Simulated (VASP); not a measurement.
# Cr in VASP: further runs

Runs on Cr. Level: LDA. Tasks: single point.

Everything below comes from runs of VASP 6.6.1. Logs are shortened: lines on timing, memory, paths and dates and some standing lists are left out, and cuts for length are marked.

## 1. The cell of the first run

The cell holds a slab with vacuum, 1 atom: a = 2.432 Å, b = 2.432 Å, c = 14.000 Å, α = 90.00°, β = 90.00°, γ = 120.00°.

## 2. Single point, LDA

File INCAR:

```
  PREC = Accurate
  ENCUT = 520
  EDIFF = 1E-6
  ISMEAR = -1
  SIGMA = 0.1
  LREAL = F
  LASPH = T
  NELM = 100
  ALGO = Normal
  ISIF = 2
  LWAVE = F
  LCHARG = F
  NBANDS = 12
```

File KPOINTS:

```
Automatic mesh
0
Gamma
  25 25 1
```

File POSCAR:

```
Cr
1.0
    2.4320000000      0.0000000000      0.0000000000
   -1.2160000000      2.1061740000      0.0000000000
    0.0000000000      0.0000000000     14.0000000000
Cr
1
Direct
    0.0000000000      0.0000000000      0.5000000000
```

Potentials or basis: VASP PAW LDA potentials, release 64 (Cr_pv).

Launch:

```
> cat potpaw_LDA.64/Cr_pv/POTCAR > POTCAR
> mpirun -np 1 vasp_std > vasp.out
```

OUTCAR:

```text
PREC = Accurate
   ENCUT = 520
   EDIFF = 1E-6
   ISMEAR = -1
   LREAL = F
   LASPH = T
   NELM = 100
   ISIF = 2

 ion  position               nearest neighbor table
   1  0.000  0.000  0.500-

  LATTYP: Found a hexagonal cell.
 ALAT       =     2.4320000000
 C/A-ratio  =     5.7565789474

  Lattice vectors:

 A1 = (   2.4320000000,   0.0000000000,   0.0000000000)
 A2 = (  -1.2160000000,   2.1061740000,   0.0000000000)
 A3 = (   0.0000000000,   0.0000000000,  14.0000000000)

Analysis of symmetry for initial positions (statically):
=====================================================================
 Subroutine PRICEL returns:
 Original cell was already a primitive cell.

 Routine SETGRP: Setting up the symmetry group for a
 hexagonal supercell.

 Subroutine GETGRP returns: Found 24 space group operations
 (whereof 24 operations were pure point group operations)
 out of a pool of 24 trial point group operations.

The static configuration has the point symmetry D_6h.

Analysis of symmetry for dynamics (positions and initial velocities):
=====================================================================
 Subroutine PRICEL returns:
 Original cell was already a primitive cell.

 Routine SETGRP: Setting up the symmetry group for a
 hexagonal supercell.

 Subroutine GETGRP returns: Found 24 space group operations
 (whereof 24 operations were pure point group operations)
 out of a pool of 24 trial point group operations.

The dynamic configuration has the point symmetry D_6h.

 Subroutine INISYM returns: Found 24 space group operations
 (whereof 24 operations are pure point group operations),
 and found     1 'primitive' translations

----------------------------------------------------------------------------------------

                                     Primitive cell

  volume of cell :      71.7110

  direct lattice vectors                    reciprocal lattice vectors
     2.432000000  0.000000000  0.000000000     0.411184211  0.237397290  0.000000000
    -1.216000000  2.106174000  0.000000000     0.000000000  0.474794580  0.000000000
     0.000000000  0.000000000 14.000000000     0.000000000  0.000000000  0.071428571

  length of vectors
     2.432000000  2.432000189 14.000000000     0.474794617  0.474794580  0.071428571

  position of ions in fractional coordinates (direct lattice)
     0.000000000  0.000000000  0.500000000

  ion indices of the primitive-cell ions
   primitive index   ion index
                 1           1

----------------------------------------------------------------------------------------

 KPOINTS: Automatic mesh

Automatic generation of k-mesh.
 Grid dimensions read from file:
 generate k-points for:   25   25    1

 Generating k-lattice:

  Cartesian coordinates                     Fractional coordinates (reciprocal lattice)
     0.016447368  0.009495892  0.000000000     0.040000000 -0.000000000  0.000000000
     0.000000000  0.018991783  0.000000000     0.000000000  0.040000000  0.000000000
     0.000000000  0.000000000  0.071428571     0.000000000  0.000000000  1.000000000

  Length of vectors
     0.018991785  0.018991783  0.071428571

  Shift w.r.t. Gamma in fractional coordinates (k-lattice)
     0.000000000  0.000000000  0.000000000

 Subroutine IBZKPT returns following result:
 ===========================================

 Found     65 irreducible k-points:

 Following reciprocal coordinates:
            Coordinates               Weight
  0.000000  0.000000  0.000000      1.000000
  0.040000 -0.000000  0.000000      6.000000
  0.080000 -0.000000  0.000000      6.000000
  0.120000  0.000000  0.000000      6.000000
  0.160000 -0.000000  0.000000      6.000000
  0.200000 -0.000000  0.000000      6.000000
[... 16 lines left out ...]
  0.400000  0.040000  0.000000     12.000000
  0.440000  0.040000  0.000000     12.000000
 [... further k-points ...]
   k-points           NKPTS =     65   k-points in BZ     NKDIM =     65   number of bands    NBANDS=     12
   number of dos      NEDOS =    301   number of ions     NIONS =      1
   total plane-waves  NPLWV =  34992
   dimension x,y,z NGX =    18 NGY =   18 NGZ =  108
   dimension x,y,z NGXF=    36 NGYF=   36 NGZF=  216
   ions per type =               1
   NGX,Y,Z   is equivalent  to a cutoff of  12.30, 12.30, 12.82 a.u.
   NGXF,Y,Z  is equivalent  to a cutoff of  24.61, 24.61, 25.65 a.u.
 SYSTEM =  unknown system
   PREC   = accura    normal or accurate (medium, high low for compatibility)
   ISTART =      0    job   : 0-new  1-cont  2-samecut
   ICHARG =      2    charge: 1-file 2-atom 10-const
   ISPIN  =      1    spin polarized calculation?
   LNONCOLLINEAR =      F non collinear calculations
   LSORBIT =      F    spin-orbit coupling
   LASPH  =      T    aspherical Exc in radial PAW
   ENCUT  =  520.0 eV  38.22 Ry    6.18 a.u.   4.52  4.52 26.03*2*pi/ulx,y,z
   NELM   =    100;   NELMIN=  2; NELMDL= -5     # of ELM steps
   EDIFF  = 0.1E-05   stopping-criterion for ELM
   LREAL  =      F    real-space projection
   EDIFFG = 0.1E-04   stopping-criterion for IOM
   NSW    =      0    number of steps for IOM
   IBRION =     -1    ionic relax: 0-MD 1-quasi-New 2-CG
   NFREE  =      0    steps in history (QN), initial steepest desc. (CG)
   ISIF   =      2    stress and relaxation
   ISYM   =      2    0-nonsym 1-usesym 2-fastsym
   POTIM  = 0.5000    time-step for ionic-motion
   TEBEG  =    0.0;   TEEND  =   0.0 temperature during run
   PSTRESS=    0.0 pullay stress
   NELECT =      12.0000    total number of electrons
   NUPDOWN=      -1.0000    fix difference up-down
   EMIN   =  10.00;   EMAX   =-10.00  energy-range for DOS
   EFERMI =   0.00;   METHOD = LEGACY
   ISMEAR =    -1;   SIGMA  =   0.10  broadening in eV -4-tet -1-fermi 0-gaus
   EFERMI_NEDOS =   21; number of points for ismear=-14 and -15
   IALGO  =     38    algorithm
   IMIX   =      4    mixing-type and parameters
     AMIX     =   0.40;   BMIX     =  1.00
     AMIX_MAG =   1.60;   BMIX_MAG =  1.00
  volume/ion in A,a.u.               =      71.71       483.93
  Fermi-wavevector in a.u.,A,eV,Ry     =   0.902139  1.704795 11.073158  0.813854
  Thomas-Fermi vector in A             =   2.025306
   LORBIT       =      0    0 simple, 1 ext, 2 COOP (PROOUT), +10 PAW based schemes
   GGA     = CA    functional components
   LHFCALC =     F    Hartree Fock is set to
   AEXX    =    0.0000 exact exchange contribution
   IVDW    =     0    specifies the selected vdW correction
   LEPSILON=     F    determine dielectric tensor
   LRPA    =     F    only Hartree local field effects (RPA)
 non-spin polarized calculation
  energy-cutoff  :      520.00
  volume of cell :       71.71
 maximum number of plane-waves:      1979
 NGX is ok and might be reduce to    18
   NGX =  9   NGY =  9   NGZ = 53

 number of electron      12.0000011 magnetization

 Free energy of the ion-electron system (eV)
  ---------------------------------------------------
  ext. energy  EPLUGINS =         0.00000000
  ---------------------------------------------------
  free energy    TOTEN  =        -8.02811612 eV

  energy without entropy =       -7.95978579  energy(sigma->0) =       -7.99395095

 E-fermi :  -2.7453     XC(G=0):  -3.7651

 val. band max:       -2.7588981230   @ k =   0.2800   0.0400   0.0000
 cond. band min:      -2.7428804102   @ k =   0.3200   0.2400   0.0000
 fundamental gap:      0.0160177128
 Fermi energy:        -2.7453396539

 k-point     1 :       0.0000    0.0000    0.0000
  band No.  band energies     occupation
      1     -45.4711      2.00000
      2     -44.6194      2.00000
      3     -44.6194      2.00000
      4      -7.7678      2.00000
      5      -4.1489      2.00000
      6      -2.8656      1.53812
      7      -2.8656      1.53811
      8      -2.4205      0.07479
      9      -0.9417      0.00000
     10      -0.9417      0.00000
     11       2.1790      0.00000
     12       3.0370      0.00000

 k-point     2 :       0.0400   -0.0000    0.0000
  band No.  band energies     occupation
      1     -45.4686      2.00000
      2     -44.6365      2.00000
      3     -44.6232      2.00000
      4      -7.6980      2.00000
      5      -4.1195      2.00000
      6      -2.9045      1.66162
      7      -2.8221      1.36615
      8      -2.4895      0.14372
      9      -0.9521      0.00000
     10      -0.8642      0.00000
     11       2.2298      0.00000
     12       3.0387      0.00000

 k-point     3 :       0.0800   -0.0000    0.0000
  band No.  band energies     occupation
      1     -45.4613      2.00000
      2     -44.6864      2.00000
      3     -44.6344      2.00000
      4      -7.4922      2.00000
      5      -4.0329      1.99999
      6      -3.0137      1.87207
      7      -2.6932      0.74496
      8      -2.6696      0.63823
      9      -0.9825      0.00000
     10      -0.6529      0.00000
     11       2.3823      0.00000
     12       3.0501      0.00000
[... 286 lines left out ...]
 k-point    23 :       0.4000    0.0400    0.0000
  band No.  band energies     occupation
      1     -45.5929      2.00000
      2     -45.3196      2.00000
      3     -44.8530      2.00000
      4      -5.8331      2.00000
      5      -4.6088      2.00000
      6      -2.1170      0.00373
      7      -1.5835      0.00002
      8      -0.6439      0.00000
      9       0.6059      0.00000
     10       3.0305      0.00000
     11       4.7369      0.00000
     12       7.2899      0.00000

 k-point    24 :       0.4400    0.0400    0.0000
  band No.  band energies     occupation
      1     -45.6383      2.00000
      2     -45.3122      2.00000
      3     -44.8642      2.00000
      4      -5.9055      2.00000
      5      -4.6823      2.00000
      6      -2.0067      0.00124
      7      -1.6136      0.00002
      8      -0.1815      0.00000
      9       1.0680      0.00000
     10       3.0285      0.00000
     11       5.5989      0.00000
     12       6.8532      0.00000

 [... further k-points ...]
[... 5 lines left out ...]
  --------------------------------------------------------------------------------------
  -------------------------------------------------------------------------------------
  Total       -3.0210367     -3.0210373     -0.0063002     -0.0000000      0.0000000     -0.0000000
  in kB      -67.4964179    -67.4964319     -0.1407598     -0.0000000      0.0000000     -0.0000000
  external PRESSURE =     -45.0445365 kB  Pullay stress =       0.0000000 kB

 VOLUME and BASIS-vectors are now :
 -----------------------------------------------------------------------------
  energy-cutoff  :      520.00
  volume of cell :       71.71
      direct lattice vectors                 reciprocal lattice vectors
     2.432000000  0.000000000  0.000000000     0.411184211  0.237397290  0.000000000
    -1.216000000  2.106174000  0.000000000     0.000000000  0.474794580  0.000000000
     0.000000000  0.000000000 14.000000000     0.000000000  0.000000000  0.071428571

 POSITION                                       TOTAL-FORCE (eV/Angst)
 -----------------------------------------------------------------------------------
      0.00000      0.00000      7.00000         0.000000      0.000000      0.000000
 -----------------------------------------------------------------------------------
    total drift:                               -0.000000      0.000000      0.000000

  FREE ENERGIE OF THE ION-ELECTRON SYSTEM (eV)
  ---------------------------------------------------
  free  energy   TOTEN  =        -8.0281161184 eV

  energy  without entropy=       -7.9597857904  energy(sigma->0) =       -7.99395095
```

Wall time 36 s (1 thread of AMD EPYC 9R45 (Zen 5), shared host); peak memory 0.15 GiB.

Results:

| Property | Result |
| --- | --- |
| Free energy | -8.0281 eV |
| Band gap on the k mesh | zero (band 6 reaches -1.97 eV, above the bottom of band 7 at -3.43 eV) |

Levels at points of the mesh, in eV from the Fermi level:
```
           k point  band 3  band 4  band 5  band 6  band 7  band 8  band 9  band 10
(0.00, 0.00, 0.00)  -41.87   -5.02   -1.40   -0.12   -0.12    0.32    1.80     1.80
```

Caveat: the run has no spin polarisation. Spin polarisation is off, so any magnetic state and its effect on volume and gap are missing.

## 3. Single point, LDA, collinear spin, ferromagnetic start

File INCAR:

```
SYSTEM = Cr
PREC = Accurate
ENCUT = 520
EDIFF = 1E-6
ISMEAR = -1
SIGMA = 0.1
LREAL = .FALSE.
LASPH = .TRUE.
NELM = 150
ALGO = Normal
ISIF = 2
LWAVE = .FALSE.
LCHARG = .FALSE.
ISPIN = 2
MAGMOM = 0.9
LORBIT = 11
NUPDOWN = 0.9
LMAXMIX = 4
NBANDS = 16
```

File KPOINTS:

```
regular mesh
0
G
  25 25 1
  0 0 0
```

POSCAR is that of step 2.

Potentials or basis: VASP PAW LDA potentials, release 64 (Cr_pv).

Launch:

```
> cat potpaw_LDA.64/Cr_pv/POTCAR > POTCAR
> mpirun -np 1 vasp_std > vasp.out
```

Wall time 1.8 min (1 thread of AMD EPYC 9R45 (Zen 5), shared host); peak memory 0.2 GiB.

Results (log left out):

```yaml
Free_energy: -7.9676 eV
Net_moment: 0.90 μB per cell
Site_moments: Cr +0.76 μB
Valence_electrons_inside_the_program's_atomic_spheres: Cr 10.89
```

Caveat: the total moment is fixed, so each spin has its own Fermi level.
